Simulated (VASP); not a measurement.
Elastic constants (GPa) of a crystal from PBEsol GGA, VASP's PBE PAW potentials (set 64) (VASP 6.6.1):

```json
[
 {"": "xx", "xx": "162.5", "yy": "16.4", "zz": "16.4", "yz": "0.0", "xz": "0.0", "xy": "0.0"},
 {"": "yy", "xx": "16.4", "yy": "162.5", "zz": "16.4", "yz": "0.0", "xz": "0.0", "xy": "0.0"},
 {"": "zz", "xx": "16.4", "yy": "16.4", "zz": "162.5", "yz": "0.0", "xz": "0.0", "xy": "0.0"},
 {"": "yz", "xx": "0.0", "yy": "0.0", "zz": "0.0", "yz": "27.8", "xz": "0.0", "xy": "0.0"},
 {"": "xz", "xx": "0.0", "yy": "0.0", "zz": "0.0", "yz": "0.0", "xz": "27.8", "xy": "0.0"},
 {"": "xy", "xx": "0.0", "yy": "0.0", "zz": "0.0", "yz": "0.0", "xz": "0.0", "xy": "27.8"}
]
```

The 4f electrons are frozen in the core of the lanthanide potential, so 4f levels, which can set the real gap, and their magnetism are missing.

### Question
Work out the Voigt, Reuss and Hill moduli, Young's modulus and Poisson's ratio.

### Answer
All eigenvalues are positive (smallest 27.8 GPa), so the crystal is stable. K_V = (C11+C22+C33+2(C12+C13+C23))/9 = (487.5 + 2×49.2)/9 = 65.1 GPa; G_V = (487.5 − 49.2 + 3×83.4)/15 = 45.9 GPa. From the compliances, K_R = 65.1 GPa and G_R = 37.0 GPa. Hill: K = 65.1 GPa, G = 41.4 GPa, E = 9KG/(3K+G) = 102.5 GPa, ν = (3K−2G)/(2(3K+G)) = 0.237. K/G = 1.57, below Pugh's 1.75; universal anisotropy A^U = 1.21.

### Question
With a density of 6.34 g/cm³, what are the mean sound speeds?

### Answer
v_l = √((K+4G/3)/ρ) = 4.36 km/s and v_t = √(G/ρ) = 2.56 km/s. The crystal is EuS (rock salt), cubic.

The compound is EuS in the rock salt structure. It was relaxed first, which changed the volume by -9 %.
